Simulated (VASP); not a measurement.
# V3Sb (P1) in VASP: single point with r2SCAN

Aim: the single point of V3Sb with r2SCAN.

All numbers are computed with VASP 6.6.1; they aren't measurements. Logs are shortened: lines on timing, memory, paths and dates and some standing lists are left out, and cuts for length are marked.

## 1. The cell of the first run

The typed cell holds 8 atoms: a = 5.082 Å, b = 5.036 Å, c = 5.076 Å, α = 90.55°, β = 89.41°, γ = 89.73°.

## 2. Single point, r2SCAN

The input, POSCAR:

```
V3Sb
1.0
    5.0820980000      0.0121410000      0.0262970000
    0.0121410000      5.0359090000     -0.0241870000
    0.0262970000     -0.0241870000      5.0763100000
Sb V
2 6
Direct
    0.9979240000      0.0012260000      0.9982940000
    0.5193090000      0.5057130000      0.5076730000
    0.2305610000      0.9934400000      0.5050100000
    0.5323750000      0.7434860000      0.0073540000
    0.7344390000      0.9846320000      0.5178960000
    0.4830490000      0.2691230000      0.9771700000
    0.0291700000      0.4904370000      0.7781460000
    0.0139200000      0.5167020000      0.2347050000
```

The input, INCAR.step1:

```
PREC = Accurate ; ENCUT = 520
ISMEAR = 1 ; SIGMA = 0.1966
LREAL = F ; LASPH = T
NELM = 60 ; NBANDS = 54
GGA = PE ; ALGO = Normal
EDIFF = 1E-4 ; LWAVE = T
LCHARG = F
```

The input, INCAR.step2:

```
PREC = Accurate ; ENCUT = 520
EDIFF = 1E-6 ; ISMEAR = 1
SIGMA = 0.1966 ; LREAL = F
LASPH = T ; NELM = 60
ALGO = Normal ; ISIF = 2
LWAVE = F ; LCHARG = F
METAGGA = R2SCAN ; LMIXTAU = T
NBANDS = 54 ; ISTART = 1
```

The input, KPOINTS:

```
Automatic mesh
0
Gamma
  4 4 4
  0 0.5 0.5
```

Potentials or basis: VASP PAW PBE potentials, release 64 (Sb, V_sv).

The run is started by

```console
$ cat potpaw_PBE.64/Sb/POTCAR potpaw_PBE.64/V_sv/POTCAR > POTCAR
$ cp INCAR.step1 INCAR
$ mpirun -np 1 vasp_std > vasp.out
$ cp INCAR.step2 INCAR
$ mpirun -np 1 vasp_std > vasp.out
```

OUTCAR:

```text
PREC = Accurate
   ENCUT = 520
   EDIFF = 1E-6
   ISMEAR = 1
   LREAL = F
   LASPH = T
   NELM = 60
   ISIF = 2
   METAGGA = R2SCAN
   ISTART = 1

 ion  position               nearest neighbor table
   1  0.998  0.001  0.998-   4 2.70   7 2.72   8 2.73   3 2.76   5 2.80   7 2.80   6 2.82   3 2.84
                             8 2.85   6 2.94   5 2.95   4 3.01
   2  0.519  0.506  0.508-   5 2.65   6 2.68   4 2.80   4 2.82   7 2.83   5 2.84   3 2.86   8 2.86
                             8 2.93   6 2.94   7 2.95   3 2.97
   3  0.231  0.993  0.505-   5 2.52   5 2.56   1 2.76   1 2.84   2 2.86   2 2.97
   4  0.532  0.743  0.007-   6 2.41   6 2.66   1 2.70   2 2.80   2 2.82   1 3.01
   5  0.734  0.985  0.518-   3 2.52   3 2.56   2 2.65   1 2.80   2 2.84   1 2.95
   6  0.483  0.269  0.977-   4 2.41   4 2.66   2 2.68   7 2.76   1 2.82   1 2.94   2 2.94
   7  0.029  0.490  0.778-   8 2.32   1 2.72   6 2.76   8 2.77   1 2.80   2 2.83   2 2.95
   8  0.014  0.517  0.235-   7 2.32   1 2.73   7 2.77   1 2.85   2 2.86   2 2.93

  LATTYP: Found a triclinic cell.
 ALAT       =     7.1375946602
 B/A-ratio  =     0.7055572582
 C/A-ratio  =     1.0115844776
 COS(alpha) =     0.0033568281
 COS(beta)  =     0.5087268784
 COS(gamma) =     0.7021574148

  Lattice vectors:

 A1 = (  -5.0699570000,   5.0237680000,  -0.0504840000)
 A2 = (   0.0121410000,   5.0359090000,  -0.0241870000)
 A3 = (  -5.1083950000,   0.0120460000,  -5.1026070000)

Analysis of symmetry for initial positions (statically):
=====================================================================
 Subroutine PRICEL returns:
 Original cell was already a primitive cell.

 Routine SETGRP: Setting up the symmetry group for a
 triclinic supercell.

 Subroutine GETGRP returns: Found  1 space group operations
 (whereof  1 operations were pure point group operations)
 out of a pool of  2 trial point group operations.

The static configuration has the point symmetry C_1 .

Analysis of symmetry for dynamics (positions and initial velocities):
=====================================================================
 Subroutine PRICEL returns:
 Original cell was already a primitive cell.

 Routine SETGRP: Setting up the symmetry group for a
 triclinic supercell.

 Subroutine GETGRP returns: Found  1 space group operations
 (whereof  1 operations were pure point group operations)
 out of a pool of  2 trial point group operations.

The dynamic configuration has the point symmetry C_1 .

 Subroutine INISYM returns: Found  1 space group operations
 (whereof  1 operations are pure point group operations),
 and found     1 'primitive' translations

----------------------------------------------------------------------------------------

                                     Primitive cell

  volume of cell :     129.9107

  direct lattice vectors                    reciprocal lattice vectors
     5.082098000  0.012141000  0.026297000     0.196775561 -0.000479310 -0.001021648
     0.012141000  5.035909000 -0.024187000    -0.000479310  0.198579594  0.000948651
     0.026297000 -0.024187000  5.076310000    -0.001021648  0.000948651  0.197003298

  length of vectors
     5.082180538  5.035981719  5.076435734     0.196778797  0.198582438  0.197008231

  position of ions in fractional coordinates (direct lattice)
     0.997924000  0.001226000  0.998294000
     0.519309000  0.505713000  0.507673000
     0.230561000  0.993440000  0.505010000
     0.532375000  0.743486000  0.007354000
     0.734439000  0.984632000  0.517896000
     0.483049000  0.269123000  0.977170000
     0.029170000  0.490437000  0.778146000
     0.013920000  0.516702000  0.234705000

  ion indices of the primitive-cell ions
   primitive index   ion index
                 1           1
                 2           2
                 3           3
                 4           4
                 5           5
                 6           6
                 7           7
                 8           8

----------------------------------------------------------------------------------------

 KPOINTS: Automatic mesh

Automatic generation of k-mesh.
 Grid dimensions read from file:
 generate k-points for:    4    4    4

 Generating k-lattice:

  Cartesian coordinates                     Fractional coordinates (reciprocal lattice)
     0.049193890 -0.000119828 -0.000255412     0.250000000  0.000000000  0.000000000
    -0.000119828  0.049644898  0.000237163    -0.000000000  0.250000000  0.000000000
    -0.000255412  0.000237163  0.049250824     0.000000000  0.000000000  0.250000000

  Length of vectors
     0.049194699  0.049645610  0.049252058

  Shift w.r.t. Gamma in fractional coordinates (k-lattice)
     0.000000000  0.500000000  0.500000000

 Subroutine IBZKPT returns following result:
 ===========================================

 Found     32 irreducible k-points:

 Following reciprocal coordinates:
            Coordinates               Weight
  0.000000  0.125000  0.125000      2.000000
  0.250000  0.125000  0.125000      2.000000
  0.500000  0.125000  0.125000      2.000000
 -0.250000  0.125000  0.125000      2.000000
 -0.000000  0.375000  0.125000      2.000000
  0.250000  0.375000  0.125000      2.000000
[... 16 lines left out ...]
  0.500000  0.375000  0.375000      2.000000
 -0.250000  0.375000  0.375000      2.000000
 [... further k-points ...]
   k-points           NKPTS =     32   k-points in BZ     NKDIM =     32   number of bands    NBANDS=     54
   number of dos      NEDOS =    301   number of ions     NIONS =      8
   total plane-waves  NPLWV =  64000
   dimension x,y,z NGX =    40 NGY =   40 NGZ =   40
   dimension x,y,z NGXF=    80 NGYF=   80 NGZF=   80
   ions per type =               2   6
   NGX,Y,Z   is equivalent  to a cutoff of  13.08, 13.20, 13.10 a.u.
   NGXF,Y,Z  is equivalent  to a cutoff of  26.17, 26.41, 26.20 a.u.
 SYSTEM =  unknown system
   PREC   = accura    normal or accurate (medium, high low for compatibility)
   ISTART =      1    job   : 0-new  1-cont  2-samecut
   ICHARG =      0    charge: 1-file 2-atom 10-const
   ISPIN  =      1    spin polarized calculation?
   LNONCOLLINEAR =      F non collinear calculations
   LSORBIT =      F    spin-orbit coupling
   LASPH  =      T    aspherical Exc in radial PAW
   ENCUT  =  520.0 eV  38.22 Ry    6.18 a.u.   9.45  9.36  9.44*2*pi/ulx,y,z
   NELM   =     60;   NELMIN=  2; NELMDL=  0     # of ELM steps
   EDIFF  = 0.1E-05   stopping-criterion for ELM
   LREAL  =      F    real-space projection
   EDIFFG = 0.1E-04   stopping-criterion for IOM
   NSW    =      0    number of steps for IOM
   IBRION =     -1    ionic relax: 0-MD 1-quasi-New 2-CG
   NFREE  =      0    steps in history (QN), initial steepest desc. (CG)
   ISIF   =      2    stress and relaxation
   ISYM   =      2    0-nonsym 1-usesym 2-fastsym
   POTIM  = 0.5000    time-step for ionic-motion
   TEBEG  =    0.0;   TEEND  =   0.0 temperature during run
   PSTRESS=    0.0 pullay stress
   NELECT =      88.0000    total number of electrons
   NUPDOWN=      -1.0000    fix difference up-down
   EMIN   =  10.00;   EMAX   =-10.00  energy-range for DOS
   EFERMI =   0.00;   METHOD = LEGACY
   ISMEAR =     1;   SIGMA  =   0.20  broadening in eV -4-tet -1-fermi 0-gaus
   EFERMI_NEDOS =   21; number of points for ismear=-14 and -15
   IALGO  =     38    algorithm
   IMIX   =      4    mixing-type and parameters
     AMIX     =   0.40;   BMIX     =  1.00
     AMIX_MAG =   1.60;   BMIX_MAG =  1.00
  volume/ion in A,a.u.               =      16.24       109.59
  Fermi-wavevector in a.u.,A,eV,Ry     =   1.437763  2.716979 28.125467  2.067164
  Thomas-Fermi vector in A             =   2.556805
   LORBIT       =      0    0 simple, 1 ext, 2 COOP (PROOUT), +10 PAW based schemes
   METAGGA = R2SCAN    functional components
   LHFCALC =     F    Hartree Fock is set to
   AEXX    =    0.0000 exact exchange contribution
   IVDW    =     0    specifies the selected vdW correction
   LEPSILON=     F    determine dielectric tensor
   LRPA    =     F    only Hartree local field effects (RPA)
 non-spin polarized calculation
 Methfessel and Paxton  Order N= 1 SIGMA  =   0.20
  energy-cutoff  :      520.00
  volume of cell :      129.91
 maximum number of plane-waves:      3522
 NGX is ok and might be reduce to    40
   NGX = 19   NGY = 19   NGZ = 19

 number of electron      88.0000031 magnetization

 Free energy of the ion-electron system (eV)
  ---------------------------------------------------
  ext. energy  EPLUGINS =         0.00000000
  ---------------------------------------------------
  free energy    TOTEN  =      -137.20107994 eV

  energy without entropy =     -137.20720491  energy(sigma->0) =     -137.20312160

 E-fermi :   9.9412     XC(G=0): -13.0260

 val. band max:        9.9154102802   @ k =   0.5000   0.1250   0.3750
 cond. band min:       9.9500272855   @ k =   0.5000  -0.3750   0.3750
 fundamental gap:      0.0346170053
 Fermi energy:         9.9411962848

 k-point     1 :       0.0000    0.1250    0.1250
  band No.  band energies     occupation
      1     -56.8143      2.00000
      2     -56.7909      2.00000
      3     -56.7533      2.00000
      4     -56.6917      2.00000
      5     -56.6616      2.00000
      6     -56.5993      2.00000
[... 46 lines left out ...]
     53      12.0342     -0.00000
     54      12.1216     -0.00000

 k-point     2 :       0.2500    0.1250    0.1250
  band No.  band energies     occupation
      1     -56.8042      2.00000
      2     -56.7838      2.00000
      3     -56.7556      2.00000
      4     -56.7069      2.00000
      5     -56.6614      2.00000
      6     -56.5994      2.00000
[... 46 lines left out ...]
     53      11.8954     -0.00000
     54      11.9595     -0.00000

 k-point     3 :       0.5000    0.1250    0.1250
  band No.  band energies     occupation
      1     -56.7950      2.00000
      2     -56.7692      2.00000
      3     -56.7530      2.00000
      4     -56.7340      2.00000
      5     -56.6609      2.00000
      6     -56.5995      2.00000
[... 46 lines left out ...]
     53      11.7989     -0.00000
     54      11.8492     -0.00000
[... 1084 lines left out ...]
 k-point    23 :       0.5000    0.3750    0.3750
  band No.  band energies     occupation
      1     -56.7730      2.00000
      2     -56.7621      2.00000
      3     -56.7463      2.00000
      4     -56.7359      2.00000
      5     -56.6810      2.00000
      6     -56.6143      2.00000
[... 46 lines left out ...]
     53      11.4800     -0.00000
     54      11.5841     -0.00000

 k-point    24 :      -0.2500    0.3750    0.3750
  band No.  band energies     occupation
      1     -56.7901      2.00000
      2     -56.7762      2.00000
      3     -56.7428      2.00000
      4     -56.7079      2.00000
      5     -56.6810      2.00000
      6     -56.6142      2.00000
[... 46 lines left out ...]
     53      11.6342     -0.00000
     54      11.7351     -0.00000

 [... further k-points ...]

------------------------ aborting loop because EDIFF is reached ----------------------------------------

  FORCE on cell =-STRESS in cart. coord.  units (eV):
  Direction    XX          YY          ZZ          XY          YZ          ZX
  --------------------------------------------------------------------------------------
  -------------------------------------------------------------------------------------
  Total      -11.2700558     -7.0522014     -9.1478522      1.9416987     -1.5007101     -1.0106221
  in kB     -138.9926185    -86.9741865   -112.8196659     23.9468008    -18.5081275    -12.4639149
  external PRESSURE =    -112.9288237 kB  Pullay stress =       0.0000000 kB

 VOLUME and BASIS-vectors are now :
 -----------------------------------------------------------------------------
  energy-cutoff  :      520.00
  volume of cell :      129.91
      direct lattice vectors                 reciprocal lattice vectors
     5.082098000  0.012141000  0.026297000     0.196775561 -0.000479310 -0.001021648
     0.012141000  5.035909000 -0.024187000    -0.000479310  0.198579594  0.000948651
     0.026297000 -0.024187000  5.076310000    -0.001021648  0.000948651  0.197003298

 POSITION                                       TOTAL-FORCE (eV/Angst)
 -----------------------------------------------------------------------------------
      5.09781     -0.00586      5.09386         0.282723      0.245048      0.532103
      2.65867      2.54075      2.57853        -0.382035     -0.685277     -0.840693
      1.19708      4.99346      2.54562         0.744798      0.227685     -0.229525
      2.71480      3.75041      0.03335        -1.179929      0.065694     -0.040628
      3.75806      4.95491      2.62450         0.682010      0.858074     -0.331553
      2.48387      1.33751      4.96661         0.422930     -0.725725      1.089813
      0.17466      2.45133      3.93902        -0.532599      0.591914     -0.965108
      0.08319      2.59656      1.17930        -0.037899     -0.577413      0.785590
 -----------------------------------------------------------------------------------
    total drift:                                0.003401      0.007598      0.008738

  FREE ENERGIE OF THE ION-ELECTRON SYSTEM (eV)
  ---------------------------------------------------
  free  energy   TOTEN  =      -137.2010799436 eV

  energy  without entropy=     -137.2072049134  energy(sigma->0) =     -137.20312160
```

It took 18 min on 1 thread of Intel Xeon Platinum 8259CL at 2.50GHz (Skylake/Cascade Lake), shared host; peak memory 0.36 GiB.

Results:

```yaml
Free_energy: -137.2011 eV
Pressure: -11.3 GPa
Largest_force: 1.376 eV/Å
Band_gap_on_the_k_mesh: zero (bands 44 and 45 overlap by 0.07 eV)
```

Forces in eV/Å, atoms in the order of the input:
```
Sb   0.283  0.245  0.532
Sb  -0.382 -0.685 -0.841
V    0.745  0.228 -0.230
V   -1.180  0.066 -0.041
V    0.682  0.858 -0.332
V    0.423 -0.726  1.090
V   -0.533  0.592 -0.965
V   -0.038 -0.577  0.786
```

Levels at points of the mesh, in eV from the Fermi level:
```tsv
k point	band 41	band 42	band 43	band 44	band 45	band 46	band 47	band 48
(0.00, 0.12, 0.12)	-0.82	-0.67	-0.49	-0.18	1.02	1.18	1.33	1.38
```

Caveat: the stress differs along the axes, from -14 to -9 GPa; the PAW data sets were made with another functional, which shifts forces and pressure a little; spin-orbit coupling is left out, which moves the levels of the heavy elements.

The gap in the log of VASP goes by the Fermi energy; the results here count the filled bands.